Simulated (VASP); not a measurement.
**H on Au(100): which site?**

Aim: adsorption energies of H on the high-symmetry sites of Au(100), at a coverage of 1/4.

Calculated with VASP 6.6.1; PBEsol; plane waves and PAW (Au), in the first sound run; inputs show where later runs differ.

### 1. The structure

The structure is cubic, space group Fm-3m (No. 225). The conventional cell has a = 4.080 Å, b = 4.080 Å, c = 4.080 Å, α = 90.00°, β = 90.00°, γ = 90.00°. Au has 12 Au at 2.88 Å nearest.

### 2. The bulk reference, job relaxation, k-mesh 16×16×16

The bulk crystal is relaxed first, so that the slabs are cut at this functional's lattice.

The input, INCAR:

```
SYSTEM = Au
PREC = Accurate
ENCUT = 420
EDIFF = 1E-06
NELM = 120
ISMEAR = 1
SIGMA = 0.15
LREAL = .FALSE.
ALGO = Normal
GGA = PS
NBANDS = 11
LASPH = .TRUE.
LORBIT = 11
LWAVE = .FALSE.
LCHARG = .FALSE.
KPAR = 4
IBRION = 2
NSW = 30
ISIF = 3
EDIFFG = -0.01
POTIM = 0.4
```

The input, POSCAR:

```
Au
1.0
    0.0000000000      2.0400000000      2.0400000000
    2.0400000000      0.0000000000      2.0400000000
    2.0400000000      2.0400000000      0.0000000000
Au
1
Direct
    0.0000000000      0.0000000000      0.0000000000
```

The input, KPOINTS:

```
Automatic mesh
0
Gamma
16 16 16
0 0 0
```

PAW data sets: Au (PBE family, release 64).

Started as:

```bash
$ mpirun -np 4 vasp_std
```

What it wrote:

```text
[banner, memory and clock lines left out]
running    4 mpi-ranks, on    1 nodes
 distrk:  each k-point on    1 cores,    4 groups
 distr:  one band on    1 cores,    1 groups

 POSCAR found type information on POSCAR Au
 POSCAR found :  1 types and       1 ions
|                                                                             |
|               ----> ADVICE to this user running VASP <----                  |
|                                                                             |
|     You enforced a specific xc type in the INCAR file but a different       |
|     [... a line on the potential file left out ...]
|     I HOPE YOU KNOW WHAT YOU ARE DOING!                                     |
|                                                                             |

 LDA part: xc-table for (Slater+PW92), standard interpolation
 POSCAR, INCAR and KPOINTS ok, starting setup
 FFT: planning ... GRIDC
 FFT: planning ... GRID_SOFT
 FFT: planning ... GRID
 WAVECAR not read
 entering main loop
       N       E                     dE             d eps       ncg     rms          rms(c)
DAV:   1     0.364400816074E+02    0.36440E+02   -0.49954E+03  3694   0.740E+02
DAV:   2    -0.383945111253E+01   -0.40280E+02   -0.37383E+02  3574   0.166E+02
DAV:   3    -0.425968761372E+01   -0.42024E+00   -0.42004E+00  3645   0.167E+01
DAV:   4    -0.426105513029E+01   -0.13675E-02   -0.13675E-02  3562   0.110E+00
DAV:   5    -0.426106513607E+01   -0.10006E-04   -0.10005E-04  3664   0.912E-02    0.971E+00
DAV:   6    -0.395009506382E+01    0.31097E+00   -0.89325E-01  3343   0.799E+00    0.599E+00
DAV:   7    -0.392678077852E+01    0.23314E-01   -0.80376E-02  3625   0.237E+00    0.285E+00
DAV:   8    -0.392379565902E+01    0.29851E-02   -0.17664E-03  3457   0.412E-01    0.292E-01
DAV:   9    -0.392378524442E+01    0.10415E-04   -0.81902E-06  3607   0.271E-02    0.134E-02
DAV:  10    -0.392378859376E+01   -0.33493E-05   -0.10959E-06  3406   0.894E-03    0.117E-03
DAV:  11    -0.392378866999E+01   -0.76224E-07   -0.50460E-08  1787   0.197E-03
   1 F= -.39237887E+01 E0= -.39238025E+01  d E =-.392379E+01
 curvature:   0.00 expect dE= 0.000E+00 dE for cont linesearch  0.000E+00
 trial: gam= 0.00000 g(F)=  0.226E-63 g(S)=  0.841E-04 ort = 0.000E+00 (trialstep = 0.100E+01)
 search vector abs. value=  0.841E-04
 bond charge predicted
       N       E                     dE             d eps       ncg     rms          rms(c)
DAV:   1    -0.392497570995E+01   -0.11871E-02   -0.22140E-02  3337   0.145E+00    0.205E-01
DAV:   2    -0.392383607829E+01    0.11396E-02   -0.34381E-03  3304   0.490E-01    0.868E-02
DAV:   3    -0.392378297051E+01    0.53108E-04   -0.21247E-04  3589   0.118E-01    0.625E-02
DAV:   4    -0.392377998529E+01    0.29852E-05   -0.81883E-06  3403   0.202E-02    0.103E-03
DAV:   5    -0.392377989491E+01    0.90385E-07   -0.13420E-07  1841   0.319E-03
   2 F= -.39237799E+01 E0= -.39237969E+01  d E =0.877508E-05
 trial-energy change:    0.000009  1 .order    0.000006   -0.000084    0.000096
 step:   0.4680(harm=  0.4680)  dis= 0.00000  next Energy=    -3.923808 (dE=-0.197E-04)
 bond charge predicted
       N       E                     dE             d eps       ncg     rms          rms(c)
DAV:   1    -0.392414429755E+01   -0.36431E-03   -0.62640E-03  3325   0.773E-01    0.109E-01
DAV:   2    -0.392381873551E+01    0.32556E-03   -0.97189E-04  3274   0.260E-01    0.453E-02
DAV:   3    -0.392380556181E+01    0.13174E-04   -0.60806E-05  3568   0.632E-02    0.327E-02
DAV:   4    -0.392380710039E+01   -0.15386E-05   -0.23865E-06  3364   0.109E-02    0.108E-03
DAV:   5    -0.392380713947E+01   -0.39081E-07   -0.38082E-08  1631   0.177E-03
   3 F= -.39238071E+01 E0= -.39238225E+01  d E =-.184695E-04
 curvature:  -0.23 expect dE=-0.311E-07 dE for cont linesearch -0.311E-07
 trial: gam= 0.00000 g(F)=  0.113E-62 g(S)=  0.133E-06 ort =-0.335E-05 (trialstep = 0.894E+00)
 search vector abs. value=  0.133E-06
 reached required accuracy - stopping structural energy minimisation
```

Run time: 12 s. Hardware: 4 MPI ranks of Intel Xeon Platinum 8488C (Sapphire Rapids), shared host; peak memory 0.56 GiB; 44 s of CPU time.

The logs omit lines about the potential files and the build; timing stands in the text.

OUTCAR, selected parts (step 2):

```text
ion  position               nearest neighbor table
   1  0.000  0.000  0.000-

  LATTYP: Found a face centered cubic cell.
 ALAT       =     4.0800000000

 Subroutine GETGRP returns: Found 48 space group operations
 (whereof 48 operations were pure point group operations)

The static configuration has the point symmetry O_h .

 Found    145 irreducible k-points:

   k-points           NKPTS =    145   k-points in BZ     NKDIM =    145   number of bands    NBANDS=     11

   dimension x,y,z NGX =    20 NGY =   20 NGZ =   20
   dimension x,y,z NGXF=    40 NGYF=   40 NGZF=   40

   ENCUT  =  420.0 eV  30.87 Ry    5.56 a.u.   4.82  4.82  4.82*2*pi/ulx,y,z

   NELECT =      11.0000    total number of electrons

 k-points in reciprocal lattice and weights: Automatic mesh
   0.00000000  0.00000000  0.00000000       0.000
   0.06250000  0.00000000  0.00000000       0.002
   0.12500000  0.00000000  0.00000000       0.002
   0.18750000  0.00000000  0.00000000       0.002
   0.25000000  0.00000000  0.00000000       0.002
   0.31250000  0.00000000  0.00000000       0.002
   0.37500000  0.00000000  0.00000000       0.002
   0.43750000  0.00000000  0.00000000       0.002
   0.50000000  0.00000000  0.00000000       0.001
[...]
-0.31250000  0.50000000  0.18750000       0.003
  -0.25000000  0.50000000  0.25000000       0.001

 average (electrostatic) potential at core
       1 -64.0496

 E-fermi :   9.2688

 k-point     1 :       0.0000    0.0000    0.0000
  band No.  band energies     occupation
    ...
      2       4.6249      2.00000
      3       4.6249      2.00000
      4       4.6249      2.00000
      5       6.1610      2.00000
      6       6.1610      2.00000
      7      23.8119      0.00000
      8      27.8195      0.00000
      9      27.8195      0.00000
     10      27.8195      0.00000
     11      32.6932      0.00000

 k-point     2 :       0.0625    0.0000    0.0000
  band No.  band energies     occupation
    ...
      2       4.5794      2.00000
      3       4.6722      2.00000
      4       4.6722      2.00000
      5       6.1393      2.00000
      6       6.1393      2.00000
      7      23.9742      0.00000
      8      26.9387      0.00000
      9      27.9831      0.00000
     10      27.9831      0.00000
     11      33.4168      0.00000

 k-point     3 :       0.1250    0.0000    0.0000
  band No.  band energies     occupation
    ...
      2       4.4697      2.00000
      3       4.7905      2.00000
      4       4.7905      2.00000
      5       6.1014      2.00000
      6       6.1014      2.00000
      7      24.2704      0.00000
      8      25.2555      0.00000
      9      28.4370      0.00000
     10      28.4370      0.00000
     11      32.7284      0.00000

  Total       -0.0010721     -0.0010721     -0.0010721      0.0000000      0.0000000      0.0000000
  in kB       -0.1010169     -0.1010169     -0.1010169      0.0000000      0.0000000      0.0000000
  external PRESSURE =      -0.1010169 kB  Pullay stress =       0.0000000 kB

  energy-cutoff  :      420.00
  volume of cell :       17.00
      direct lattice vectors                 reciprocal lattice vectors
    -0.000000000  2.040992904  2.040992904    -0.244978804  0.244978804  0.244978804
     2.040992904  0.000000000  2.040992904     0.244978804 -0.244978804  0.244978804
     2.040992904  2.040992904  0.000000000     0.244978804  0.244978804 -0.244978804

 POSITION                                       TOTAL-FORCE (eV/Angst)
 -----------------------------------------------------------------------------------
      0.00000      0.00000      0.00000         0.000000      0.000000      0.000000
 -----------------------------------------------------------------------------------
    total drift:                               -0.000000     -0.000000      0.000000

  FREE ENERGIE OF THE ION-ELECTRON SYSTEM (eV)
  ---------------------------------------------------
  free  energy   TOTEN  =        -3.9238071395 eV

  energy  without entropy=       -3.9238532310  energy(sigma->0) =       -3.92382250

 reached required accuracy - stopping structural energy minimisation

 total charge
# of ion       s       p       d       tot
------------------------------------------
    1        0.536   0.360   8.750   9.646

[... 3 further parts left out ...]
```

CONTCAR:

```
Au
   1.00000000000000
    -0.0000000000000000    2.0409929037092134    2.0409929037092134
     2.0409929037092134    0.0000000000000000    2.0409929037092134
     2.0409929037092134    2.0409929037092134    0.0000000000000000
  Au
     1
Direct
     0.0000000000000000    0.0000000000000000    0.0000000000000000
```

This run has no spin polarisation. Its electron count is odd, so without a moment it is a metal by construction. The PAW data sets were made with PBE, which is usual practice but a small mismatch for other functionals. The run keeps the 48 symmetry operations of its start, so it cannot find a distortion of lower symmetry.

Little changed from the start: no atom moved by 0.005 Å and no cell edge by 0.1 %.

Numbers from this step:

| Property | Result |
| --- | --- |
| electronic cycles | 21 |
| electrons | 11 |
| free energy (TOTEN) | -3.924 eV |
| Fermi energy | 9.269 eV |
| metallic | yes |

The run ended after 3 ionic steps, 0.000 eV below its first step, once forces and stress met EDIFFG = -0.01.

Energy at zero smearing: -3.92382 eV.

### 3. The bulk reference, job self-consistent run, k-mesh 20×20×20

The input, INCAR:

```
SYSTEM = Au
PREC = Normal
ENCUT = 320
EDIFF = 1E-06
NELM = 120
ISMEAR = 1
SIGMA = 0.15
LREAL = .FALSE.
ALGO = Fast
GGA = PS
NBANDS = 11
LASPH = .TRUE.
LORBIT = 11
LWAVE = .FALSE.
LCHARG = .FALSE.
KPAR = 4
```

The input, POSCAR:

```
Au
1.0
    0.0000000000      2.0409929037      2.0409929037
    2.0409929037      0.0000000000      2.0409929037
    2.0409929037      2.0409929037      0.0000000000
Au
1
Direct
    0.0000000000      0.0000000000      0.0000000000
```

The input, KPOINTS:

```
Automatic mesh
0
Gamma
20 20 20
0 0 0
```

Started as:

```bash
$ mpirun -np 4 vasp_std
```

What it wrote:

```text
[banner, memory and clock lines left out]
running    4 mpi-ranks, on    1 nodes
[...]
[... a notice as in an earlier step ...]

 LDA part: xc-table for (Slater+PW92), standard interpolation
 POSCAR, INCAR and KPOINTS ok, starting setup
[...]
entering main loop
       N       E                     dE             d eps       ncg     rms          rms(c)
DAV:   1     0.264973325958E+02    0.26497E+02   -0.42506E+03  6838   0.579E+02
DAV:   2    -0.400188178278E+01   -0.30499E+02   -0.29031E+02  6430   0.142E+02
DAV:   3    -0.426438613980E+01   -0.26250E+00   -0.26239E+00  6465   0.124E+01
DAV:   4    -0.426520915470E+01   -0.82301E-03   -0.82299E-03  6298   0.816E-01
[...]
RMM:  10    -0.392817239917E+01   -0.24357E-05   -0.73203E-05  6254   0.637E-02    0.784E-02
RMM:  11    -0.392817184563E+01    0.55354E-06   -0.14466E-05  5797   0.270E-02    0.997E-03
RMM:  12    -0.392817188119E+01   -0.35559E-07   -0.16109E-06  4790   0.867E-03
   1 F= -.39281719E+01 E0= -.39282727E+01  d E =0.302427E-03
```

Run time: 5.6 s. Hardware: 4 MPI ranks; peak memory 0.47 GiB; 19 s of CPU time.

From OUTCAR (step 3):

```text
  Total       -0.0938070     -0.0938070     -0.0938070     -0.0000000      0.0000000     -0.0000000
  in kB       -8.8387635     -8.8387635     -8.8387635     -0.0000000      0.0000000     -0.0000000
  external PRESSURE =      -8.8387635 kB  Pullay stress =       0.0000000 kB

 POSITION                                       TOTAL-FORCE (eV/Angst)
 -----------------------------------------------------------------------------------
      0.00000      0.00000      0.00000         0.000000      0.000000     -0.000000
 -----------------------------------------------------------------------------------
    total drift:                               -0.000000     -0.000000     -0.000000

  FREE ENERGIE OF THE ION-ELECTRON SYSTEM (eV)
  ---------------------------------------------------
  free  energy   TOTEN  =        -3.9281718812 eV

  energy  without entropy=       -3.9284743078  energy(sigma->0) =       -3.92827269

[... 3 further parts left out ...]
[key lines of the parts left out:]
E-fermi :   9.2769
```

This step gave:

| Property | Result |
| --- | --- |
| electronic cycles | 12 |
| free energy (TOTEN) | -3.928 eV |
| energy at zero smearing | -3.928 eV |
| Fermi energy | 9.277 eV |

Energy at zero smearing: -3.92827 eV.

The run ends at a pressure of -0.88 GPa.

(Continued in part 2 of 6.)

[Lines on the potential files, build, host, timing and source positions are cut from VASP's logs without a mark.]

[Logs are printed without paths, hosts, clocks, repeated set-up lines and the standing remarks that a program may print on its own settings, such as how far it seeks lower states.]

[Hosts, paths, dates, database ids (printed as entryN), source tags and the programs' standing remarks are cut or masked in the printed files.]

[Runs that stopped without an error message from VASP are left out.]

[In band tables of VASP the shares of atoms and orbitals are scaled to a sum of 1 inside the atoms' spheres.]
